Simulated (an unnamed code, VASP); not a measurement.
# PtSe2 in two plane-wave programs

One calculation is typed for both programs; each brings its own data sets. How far apart do they land? The structure shown is the start of the unnamed-code relaxation below; VASP solves that cell, so the two are compared at the walk's first step.

Method: plane waves, with VASP 6.6.1 beside it; PBE, in the unnamed code.

## 1. The structure

The cell holds 3 atoms: 1 Pt and 2 Se. Cell: a = 3.711 Å, b = 3.711 Å, c = 29.927 Å, α = 90.0°, β = 90.0°, γ = 120.0°. Vacuum lies along c.

Structure file:

```cif
data_structure
_symmetry_space_group_name_H-M 'P 1'
_symmetry_Int_Tables_number 1
_cell_length_a 3.7107
_cell_length_b 3.7107
_cell_length_c 29.9272
_cell_angle_alpha 90.000
_cell_angle_beta 90.000
_cell_angle_gamma 120.000
_cell_volume 356.86
loop_
_atom_site_label
_atom_site_type_symbol
_atom_site_fract_x
_atom_site_fract_y
_atom_site_fract_z
_atom_site_occupancy
Pt1 Pt 0.00000 0.00000 0.33414 1
Se2 Se 0.33333 0.66667 0.37785 1
Se3 Se 0.66667 0.33333 0.29044 1
```

## 2. The unnamed code: relaxation, PBE

The unnamed code runs on its PAW soft_1 files.

The two programs are compared at the cell with which this relaxation starts, whose forces are those of its first step.

Contents of input.yaml:

```yaml
crystal:
  lattice:
    - [3.7106739225, 0.0, 0.0]
    - [-1.8553369612, 3.213537882, 0.0]
    - [0.0, 0.0, 29.9272]
  atoms:
    - { symbol: Pt, position: [0.0, 0.0, 0.3341441899] }
    - { symbol: Se, position: [0.3333333333, 0.6666666667, 0.3778510869] }
    - { symbol: Se, position: [0.6666666667, 0.3333333333, 0.2904372929] }
  periodic: [true, true, false]
kpoints:
  mp_grid: { grid: [9, 9, 1] }
hamiltonian:
  xc: pbe
  pseudopotentials: { kind: paw, paw: { folder: soft_1 } }
scf:
  occupations: { method: gaussian, width: 0.02 }
output:
  forces: true
  stress: true
  eigenvalues: true
relax:
  adjacent_minimum: "off"
  f_tol: 0.001
  max_steps: 60
```

Run with:

```sh
dft run input.yaml --threads 4 --pin off --max-ram 16384MiB --backend cpu --events-out ev --progress --plain --runs-dir out
```

Numbers of over 12 decimals in the logs are rounded to 6 here.

What it wrote:

```text
Warning: output.stress: scf.convergence.dr2_threshold = 1e-9 eV (the default of a walk held to its f_tol) is looser than the 3e-10 eV advised for a printed stress (1e-10 eV for each atom of the cell: 3). What an SCF threshold leaves in a stress goes as its square root, and in the free energy as the threshold itself, and one threshold admits the most on a small cell: [figures from the program's tests cut] Every solve  [...]
Engine: dft, aarch64-unknown-linux-gnu
Pseudopotentials: kind: paw
Pseudopotential: Pt, paw, valence charge 18, recommended cutoff 420 eV (normal), soft_1/Pt.paw
Pseudopotential: Se, paw, valence charge 16, recommended cutoff 420 eV (normal), soft_1/Se.paw
Functional definition: PBE
  parameter kappa = 0.804
  parameter beta = 0.066725
  exchange = pbe_x(kappa = kappa, mu = beta*pi^2/3)
  correlation = pbe_c(beta = beta)
Crystal: 3 atoms, lattice volume = 356.864 Å³
Basis set: ecut = 420 eV, 7049 PW (Γ), exchange–correlation on 50×50×432 points (8 copies of the dense FFT grid, shifted against one another)
Bands: 30, of which v1, the nominal top of the filled ones, is band 25 counted from 1 (24 counted from 0)
Symmetry: 12 space group operations
Space group: P-3m1 (ITA 164), of the structure as read, at distance tolerance 7.1e-5 Å
k-points: 12 of 81
Non-local potential: Pt, projectors of the file, l = 0: 3, l = 1: 2, l = 2: 2, l = 3: 1
Non-local potential: Se, projectors of the file, l = 0: 2, l = 1: 2, l = 2: 3, l = 3: 1
PAW form: soft (Blöchl's): semilocal exchange-correlation on the pseudo side does not see the compensation charge
PAW one-centre angular grid: Pt, 590 points (default); XC on 64 Gauss nodes
PAW one-centre angular grid: Se, 590 points (default); XC on 64 Gauss nodes
Initial density: superposition of atomic densities (neutral atoms: chi_scale 0, normalization atom)
Initial wavefunctions: pseudopotential atomic-orbital guess
Functional: x = pbe(κ = 0.804, μ = 0.219515), c = pbe(β = 0.066725)
SCF iter   1: F=—  HF=-23464.871805 eV  |F-HF|=—  |Δ(HF+E_count)|=         —  Δρ=3.38e-2  dr2=4.48e0  ethr=3.10e-3  ⟨swp⟩=13.8  Hψ=2259  notcnv=0
preconditioner: auto → Resta (q_TF=auto, 1.966 Å⁻¹)  ε∞=2.0  [insulator: Δε(μ)=1.632 eV  Ē_g=9.348 eV  σ=0.020 eV  W_gap=1.00  n_scr=24 (ndim 8)  ℏωp=9.2 eV  f_vac=0.787  D(μ)=0.00/eV (n_scr^D=0)  ε∞_Penn≈2.0  vacuum switching on, ρ_ref=6.3e-3 e/Å³]
SCF iter   2: F=—  HF=-23464.685891 eV  |F-HF|=—  |Δ(HF+E_count)|=   1.86e-1  Δρ=2.12e-2  dr2=3.25e0  ethr=3.10e-3  ⟨swp⟩=4.5  Hψ=1012  notcnv=0  defer=12
SCF iter   3: F=—  HF=-23464.076310 eV  |F-HF|=—  |Δ(HF+E_count)|=   6.10e-1  Δρ=8.15e-3  dr2=9.48e-2  ethr=3.10e-3  ⟨swp⟩=3.1  Hψ=748  notcnv=0  defer=11
SCF iter   4: F=—  HF=-23464.058967 eV  |F-HF|=—  |Δ(HF+E_count)|=   1.73e-2  Δρ=6.94e-4  dr2=7.74e-4  ethr=1.90e-4  ⟨swp⟩=3.6  Hψ=774  notcnv=0  defer=12
SCF iter   5: F=—  HF=-23464.058851 eV  |F-HF|=—  |Δ(HF+E_count)|=   1.16e-4  Δρ=2.24e-4  dr2=1.36e-4  ethr=1.55e-6  ⟨swp⟩=3.8  Hψ=902  notcnv=0  defer=12
SCF iter   6: F=—  HF=-23464.058901 eV  |F-HF|=—  |Δ(HF+E_count)|=   4.98e-5  Δρ=7.09e-5  dr2=1.84e-5  ethr=2.72e-7  ⟨swp⟩=4.0  Hψ=869  notcnv=0  defer=12
SCF iter   7: F=—  HF=-23464.059004 eV  |F-HF|=—  |Δ(HF+E_count)|=   1.03e-4  Δρ=1.63e-5  dr2=1.18e-6  ethr=3.68e-8  ⟨swp⟩=2.8  Hψ=693  notcnv=0  defer=12
iter 8 did not close the SCF: its close was put off until two iterations running show no level that it waits for move by more than its bar (scf_convergence_deferred on its scf_iter line)
SCF iter   8: F=-23464.059005 eV  HF=-23464.059005 eV  |F-HF|=7.14e-8  |Δ(HF+E_count)|=   7.95e-7  Δρ=5.98e-6  dr2=8.28e-8  ethr=2.00e-10  ⟨swp⟩=19.3  Hψ=2325  notcnv=0
iter 9 did not close the SCF: its close was put off until two iterations running show no level that it waits for move by more than its bar (scf_convergence_deferred on its scf_iter line)
SCF iter   9: F=-23464.059005 eV  HF=-23464.059005 eV  |F-HF|=8.17e-9  |Δ(HF+E_count)|=   8.97e-8  Δρ=1.91e-6  dr2=1.75e-8  ethr=1.66e-10  ⟨swp⟩=6.3  Hψ=1766  notcnv=0
[...]
Initial wavefunctions: those handed on with the density
iter 1 solved again at ethr=5.25e-6 eV; its pass at ethr=3.10e-3 eV (dr2=2.63e-3 eV) is discarded
SCF iter   1: F=—  HF=-23464.059772 eV  |F-HF|=—  |Δ(HF+E_count)|=         —  Δρ=1.17e-3  dr2=2.88e-3  ethr=5.25e-6  ⟨swp⟩=3.2  Hψ=1497  notcnv=0  defer=12
preconditioner: auto → Resta (q_TF=auto, 1.966 Å⁻¹)  ε∞=2.0  [insulator: Δε(μ)=1.299 eV  Ē_g=9.272 eV  σ=0.020 eV  W_gap=1.00  n_scr=24 (ndim 8)  ℏωp=9.2 eV  f_vac=0.788  D(μ)=0.00/eV (n_scr^D=0)  ε∞_Penn≈2.0  vacuum switching on, ρ_ref=6.2e-3 e/Å³]
SCF iter   2: F=—  HF=-23464.059380 eV  |F-HF|=—  |Δ(HF+E_count)|=   3.91e-4  Δρ=6.32e-4  dr2=1.03e-3  ethr=5.25e-6  ⟨swp⟩=3.8  Hψ=735  notcnv=0  defer=12
SCF iter   3: F=—  HF=-23464.059402 eV  |F-HF|=—  |Δ(HF+E_count)|=   2.16e-5  Δρ=3.84e-4  dr2=6.88e-4  ethr=2.05e-6  ⟨swp⟩=2.8  Hψ=570  notcnv=0  defer=12
SCF iter   4: F=—  HF=-23464.059315 eV  |F-HF|=—  |Δ(HF+E_count)|=   8.71e-5  Δρ=8.49e-5  dr2=2.07e-5  ethr=1.38e-6  ⟨swp⟩=2.9  Hψ=549  notcnv=0  defer=12
iter 5 did not close the SCF: its close was put off until two iterations running show no level that it waits for move by more than its bar (scf_convergence_deferred on its scf_iter line)
SCF iter   5: F=-23464.059317 eV  HF=-23464.059317 eV  |F-HF|=8.62e-8  |Δ(HF+E_count)|=   1.86e-6  Δρ=2.25e-5  dr2=1.50e-6  ethr=7.48e-9  ⟨swp⟩=15.8  Hψ=2317  notcnv=0
SCF iter   6: F=-23464.059317 eV  HF=-23464.059317 eV  |F-HF|=7.00e-8  |Δ(HF+E_count)|=   4.18e-7  Δρ=3.41e-6  dr2=4.72e-8  ethr=3.00e-9  ⟨swp⟩=6.8  Hψ=1481  notcnv=0
SCF 2 converged in 6 iterations: F = -23464.059317 eV  dr2 = 4.72e-8
relax step   2: F+E_penalty+E_count = -23464.05931737 eV  Δ(F+E_penalty+E_count) = -3.124e-4 eV  max|allowed force component| = 2.312e-1 eV/Å  Δτ_max = 0.0414 Å  (6 SCF iters, dr2 threshold 3.74e-6 eV, accepted)
[...]
relax step   3: F+E_penalty+E_count = -23464.06408393 eV  Δ(F+E_penalty+E_count) = -4.767e-3 eV  max|allowed force component| = 3.438e-3 eV/Å  Δτ_max = 0.0208 Å  (5 SCF iters, dr2 threshold 3.34e-6 eV, accepted)
[...]
relax step   4: F+E_penalty+E_count = -23464.06408401 eV  Δ(F+E_penalty+E_count) = -7.404e-8 eV  max|allowed force component| = 3.303e-3 eV/Å  Δτ_max = 0.0000 Å  (7 SCF iters, accepted)
[...]
relax step   5: F+E_penalty+E_count = -23464.06408496 eV  Δ(F+E_penalty+E_count) = -9.486e-7 eV  max|allowed force component| = 1.309e-5 eV/Å  Δτ_max = 0.0003 Å  (4 SCF iters, accepted)
SCF converged after 4 iterations
Free energy (F): -23464.064085 eV
Harris-Foulkes:  -23464.064085 eV  (|F-HF|=1.55e-9)
Internal energy: -23464.064085 eV  (E = F + TS)
E sigma→0 (E₀):  -23464.064085 eV
Fermi energy:    -4.974231 eV
--- Per-component energies (eV) ---
  E_band       = -1846.528453
  E_kinetic    = 816.129950
  E_local      = -123654.444081  (includes V_loc(G=0)·N_el)
  E_nonlocal   = -504.477206
  E_hartree    = 61321.343972
  E_xc         = -401.984852
  E_vxc        = -451.381083  (∫ρ·V_xc dr)
  E_paw        = -13744.473541  (= ΣΔE_a)
  E_vpaw       = -695.044684  (= ΣTr[D̂ρ^β])
  E_aug_tail   = 0.000382  (compensation charges beyond the density's cutoff)
  E_ewald      = 52703.841292
  E_smearing   = -0.000000  (= −TS)
  E_closure    = 0.000000  (closes the sum)
  Σ components = -23464.064085   (vs F -23464.064085, Δ=0.00e0)
--- Forces (eV/Å), atoms counted from 1 ---
  atom   1  Pt    -0.00000000     0.00000000     0.00000000
  atom   2  Se     0.00000000    -0.00000000    -0.00001309
  atom   3  Se    -0.00000000     0.00000000     0.00001309
  max |Σ_I F_I| component: 5.78e-19 eV/Å
--- 2D stress c σ (N/m, compression-positive) ---
        0.941252      -0.000000       0.000000
       -0.000000       0.941252       0.000000
        0.000000       0.000000       0.000000
  P = ½ c Tr σ = 0.9413 N/m
--- Band table (eV; the first three rows and the last of 12) ---
  k-point 0: bands = [... 21 lower, -6.9594, -6.3254, -5.6493, -5.6493, -2.7112, -2.7112, -1.1604 (-1.1605°), -0.4373, ... 1 higher]
  k-point 1: bands = [... 21 lower, -7.3469, -6.1091, -5.7499, -5.6526, -3.4901, -2.8934, -0.7322 (-0.7324°), -0.2395, ... 1 higher]
  k-point 2: bands = [... 21 lower, -7.8358, -6.0801, -5.9076, -5.8736, -4.2989, -3.1081, -0.0182 (-0.0188°), 0.1298, ... 1 higher]
  k-point 11: bands = [... 21 lower, -8.1632, -7.9523, -6.6270, -6.6270, -3.8881, -3.8881, 0.3617, 2.4450, ... 1 higher]
  ° read free of the cell's end (the report's vacuum.weakly_bound_levels)
--- Relaxed structure (5 steps of the walk, 5 accepted, 0 SCFs on fresh bases) ---
  F+E_penalty+E_count = -23464.06408496 eV   max|allowed force component| = 1.309e-5 eV/Å
  cell:  # Å, volume = 356.8636 Å³
    - [3.710674, -2.8867462164457938e-11, 0.0]
    - [-1.855337, 3.213538, 0.0]
    - [0.0, 0.0, 29.9272]
  atoms:
    - { symbol: Pt, position: [0, 0, 0.3341441899] }
    - { symbol: Se, position: [0.333333, 0.666667, 0.378549] }
    - { symbol: Se, position: [0.666667, 0.333333, 0.289739] }
```

It took 9.8 s on 4 threads of Arm Neoverse V2, shared host; peak memory 0.7 GiB.

The column dr2 measures how far the density is from self-consistency, as an energy; F and HF (Harris–Foulkes) agree once it is small.

## 3. VASP: single point, PBE, start cell, pair 1

The same cell, functional, mesh and smearing now go to VASP, with its own data sets.

Lines of VASP's logs that name or quote its potential files are left out.

Contents of INCAR:

```
SYSTEM = PtSe2
PREC = Accurate
ENCUT = 400
EDIFF = 1E-06
NELM = 120
ISMEAR = 0
SIGMA = 0.02
LREAL = .FALSE.
ALGO = Normal
GGA = PE
NBANDS = 17
LASPH = .TRUE.
LORBIT = 11
LWAVE = .FALSE.
LCHARG = .FALSE.
ISIF = 2
LDIPOL = .TRUE.
IDIPOL = 3
DIPOL = 0.5 0.5 0.334
LVHAR = .TRUE.
GGA_COMPAT = .FALSE.
EFERMI = MIDGAP
NELMDL = -8
KPAR = 2
```

Contents of POSCAR:

```
PtSe2
1.0
    3.7106739225      0.0000000000      0.0000000000
   -1.8553369612      3.2135378820      0.0000000000
    0.0000000000      0.0000000000     29.9272000000
Pt Se
1 2
Direct
    0.0000000000      0.0000000000      0.3341441899
    0.3333333333      0.6666666667      0.3778510853
    0.6666666667      0.3333333333      0.2904372945
```

Contents of KPOINTS:

```
Automatic mesh
0
Gamma
9 9 1
0 0 0
```

Potentials, in the order of the species: Pt and Se (PBE family, release 64).

Run with:

```sh
mpirun -np 2 vasp_std
```

What it wrote:

```text
[banner, memory and clock lines left out]
running    2 mpi-ranks, on    1 nodes
 distrk:  each k-point on    1 cores,    2 groups
 distr:  one band on    1 cores,    1 groups

 POSCAR found type information on POSCAR PtSe
 POSCAR found :  2 types and       3 ions
 LDA part: xc-table for (Slater+PW92), standard interpolation
 POSCAR, INCAR and KPOINTS ok, starting setup
 FFT: planning ... GRIDC
 FFT: planning ... GRID_SOFT
 FFT: planning ... GRID
 WAVECAR not read
 entering main loop
       N       E                     dE             d eps       ncg     rms          rms(c)
DAV:   1     0.165779731231E+03    0.16578E+03   -0.59335E+03   408   0.736E+02
DAV:   2     0.333350485185E+01   -0.16245E+03   -0.15540E+03   698   0.152E+02
DAV:   3    -0.148972694988E+02   -0.18231E+02   -0.18153E+02   529   0.647E+01
DAV:   4    -0.151327961744E+02   -0.23553E+00   -0.23509E+00   526   0.904E+00
DAV:   5    -0.151373913266E+02   -0.45952E-02   -0.45940E-02   582   0.114E+00
DAV:   6    -0.151375200587E+02   -0.12873E-03   -0.12873E-03   555   0.169E-01
DAV:   7    -0.151375235539E+02   -0.34952E-05   -0.34952E-05   624   0.233E-02
DAV:   8    -0.151375235751E+02   -0.21251E-07   -0.21258E-07   442   0.177E-03    0.125E+01
DAV:   9    -0.144840076350E+02    0.65352E+00   -0.48186E+00   460   0.199E+01    0.694E+00
DAV:  10    -0.143422879363E+02    0.14172E+00   -0.14303E+00   467   0.115E+01    0.318E+00
DAV:  11    -0.142863075801E+02    0.55980E-01   -0.11695E-01   512   0.343E+00    0.694E-01
DAV:  12    -0.142833816482E+02    0.29259E-02   -0.28947E-02   532   0.137E+00    0.210E-01
DAV:  13    -0.142835050509E+02   -0.12340E-03   -0.13049E-03   489   0.242E-01    0.212E-01
DAV:  14    -0.142835694200E+02   -0.64369E-04   -0.52941E-05   549   0.624E-02    0.212E-01
[...]
DAV:  20    -0.142836784052E+02    0.47932E-04   -0.28891E-04   465   0.763E-02    0.172E-02
DAV:  21    -0.142836998434E+02   -0.21438E-04   -0.12554E-05   509   0.163E-02    0.357E-02
DAV:  22    -0.142837241220E+02   -0.24279E-04   -0.19840E-05   450   0.212E-02    0.305E-03
DAV:  23    -0.142837305066E+02   -0.63846E-05   -0.45030E-07   441   0.378E-03    0.479E-03
DAV:  24    -0.142837391778E+02   -0.86712E-05   -0.59750E-07   387   0.295E-03    0.106E-03
DAV:  25    -0.142837410713E+02   -0.18935E-05   -0.16246E-07   442   0.210E-03    0.258E-03
DAV:  26    -0.142837431741E+02   -0.21028E-05   -0.15077E-07   397   0.192E-03    0.670E-04
DAV:  27    -0.142837437713E+02   -0.59720E-06   -0.16548E-08   441   0.707E-04
   1 F= -.14283744E+02 E0= -.14283744E+02  d E =0.000000E+00
```

Hardware: 2 MPI ranks of AMD EPYC 7R43 (Zen 3), shared host.

OUTCAR, selected parts (step 3):

```text
ion  position               nearest neighbor table
   1  0.000  0.000  0.334-   2 2.51   3 2.51   2 2.51   3 2.51   3 2.51   2 2.51
   2  0.333  0.667  0.378-   1 2.51   1 2.51   1 2.51
   3  0.667  0.333  0.290-   1 2.51   1 2.51   1 2.51

  LATTYP: Found a hexagonal cell.
 ALAT       =     3.7106739225
 C/A-ratio  =     8.0651656882

 Subroutine GETGRP returns: Found 12 space group operations
 (whereof  6 operations were pure point group operations)

The static configuration has the point symmetry C_3v.
 The point group associated with its full space group is D_3d.

 Found     12 irreducible k-points:

   k-points           NKPTS =     12   k-points in BZ     NKDIM =     12   number of bands    NBANDS=     17

   dimension x,y,z NGX =    24 NGY =   24 NGZ =  196
   dimension x,y,z NGXF=    48 NGYF=   48 NGZF=  392

   ENCUT  =  400.0 eV  29.40 Ry    5.42 a.u.   6.05  6.05 48.80*2*pi/ulx,y,z

   NELECT =      22.0000    total number of electrons

 k-points in reciprocal lattice and weights: Automatic mesh
   0.00000000  0.00000000  0.00000000       0.012
   0.11111111 -0.00000000  0.00000000       0.074
   0.22222222 -0.00000000  0.00000000       0.074
   0.33333333 -0.00000000  0.00000000       0.074
   0.44444444 -0.00000000  0.00000000       0.074
   0.11111111  0.11111111  0.00000000       0.074
   0.22222222  0.11111111  0.00000000       0.148
   0.33333333  0.11111111  0.00000000       0.148
   0.44444444  0.11111111  0.00000000       0.074
   0.22222222  0.22222222  0.00000000       0.074
   0.33333333  0.22222222  0.00000000       0.148
   0.33333333  0.33333333  0.00000000       0.025

 dipolmoment           0.000000      0.000000      0.000005 electrons x Angstroem

 average (electrostatic) potential at core
       1 -77.9371       2 -61.8677       3 -61.8677

 E-fermi :  -3.0981

 k-point     1 :       0.0000    0.0000    0.0000
  band No.  band energies     occupation
    ...
      7      -6.6827      2.00000
      8      -5.0411      2.00000
      9      -4.4206      2.00000
     10      -3.7923      2.00000
     11      -3.7923      2.00000
     12      -0.7742      0.00000
     13      -0.7742      0.00000
     14       0.7599      0.00000
     15       1.4188      0.00000
     16       1.8043      0.00000
    ...

 k-point     2 :       0.1111   -0.0000    0.0000
  band No.  band energies     occupation
    ...
      7      -6.7748      2.00000
      8      -5.4496      2.00000
      9      -4.1976      2.00000
     10      -3.8774      2.00000
     11      -3.7979      2.00000
     12      -1.5690      0.00000
     13      -0.9627      0.00000
     14       1.1815      0.00000
     15       1.6314      0.00000
     16       2.0871      0.00000
    ...

 k-point     3 :       0.2222   -0.0000    0.0000
  band No.  band energies     occupation
    ...
      7      -6.9022      2.00000
      8      -5.9653      2.00000
      9      -4.2055      2.00000
     10      -4.0292      2.00000
     11      -3.9760      2.00000
     12      -2.4038      0.00000
     13      -1.1803      0.00000
     14       1.8606      0.00000
     15       2.0341      0.00000
     16       2.2892      0.00000
    ...

  Total        1.1887317      1.1887317      0.6159055      0.0000000      0.0000000      0.0000000
  in kB        5.3369375      5.3369375      2.7651735      0.0000000      0.0000000      0.0000000
  external PRESSURE =       4.4796829 kB  Pullay stress =       0.0000000 kB

  energy-cutoff  :      400.00
  volume of cell :      356.86
      direct lattice vectors                 reciprocal lattice vectors
     3.710673922  0.000000000  0.000000000     0.269492826  0.155591755  0.000000000
    -1.855336961  3.213537882  0.000000000     0.000000000  0.311183511  0.000000000
     0.000000000  0.000000000 29.927200000     0.000000000  0.000000000  0.033414419

 POSITION                                       TOTAL-FORCE (eV/Angst)
 -----------------------------------------------------------------------------------
      0.00000      0.00000     10.00000         0.000000     -0.000000     -0.000000
     -0.00000      2.14236     11.30802        -0.000000      0.000000      0.245668
      1.85534      1.07118      8.69197         0.000000      0.000000     -0.245668
 -----------------------------------------------------------------------------------
    total drift:                               -0.000000      0.000000      0.000048

  FREE ENERGIE OF THE ION-ELECTRON SYSTEM (eV)
  ---------------------------------------------------
  free  energy   TOTEN  =       -14.2837437713 eV

  energy  without entropy=      -14.2837437713  energy(sigma->0) =      -14.28374377

 vacuum level on the upper side and lower side of the slab         1.894         1.894

 total charge
# of ion       s       p       d       tot
------------------------------------------
    1        0.681   0.710   8.002   9.393
    2        1.477   2.255   0.058   3.789
    3        1.477   2.255   0.058   3.789
--------------------------------------------------
tot          3.634   5.219   8.118  16.971

[... 3 further parts left out ...]
```

The run ends at a pressure of 0.45 GPa, with forces up to 0.25 eV/Å.

## 4. Side by side

Known differences besides the potentials themselves: the unnamed code cuts the interaction across the vacuum, VASP repeats the sheet with a dipole correction (LDIPOL); the data sets hold 50 valence electrons in the unnamed code (on its PAW soft_1 files) and 22 in VASP; the cutoff is 420 eV in the unnamed code and 400 eV in VASP. Total energies have different zeros and are not compared.

Forces (eV/Å; atoms numbered as in POSCAR):

| atom | unnamed code x, y, z | VASP x, y, z |
| --- | --- | --- |
| Pt1 | 0.000, 0.000, 0.000 | 0.000, 0.000, 0.000 |
| Se2 | 0.000, 0.000, 0.245 | 0.000, 0.000, 0.246 |
| Se3 | 0.000, 0.000, -0.245 | 0.000, 0.000, -0.246 |

The forces differ by 0.5 meV/Å r.m.s., which is 0.4 % of the r.m.s. force of 0.116 eV/Å (both taken over all components). Where the cell holds vacuum, a pressure given here is an average over it and none of the material.

[end of part 1 of 2]

[Lines on the potential files, build, host, timing and source positions are cut from VASP's logs without a mark.]

[Logs are printed without paths, hosts, clocks, repeated set-up lines and the standing remarks that a program may print on its own settings, such as how far it seeks lower states.]

[Hosts, paths, dates, database ids (printed as entryN), source tags and the programs' standing remarks are cut or masked in the printed files.]

[VASP runs that did not converge can be left out without a line of their own.]
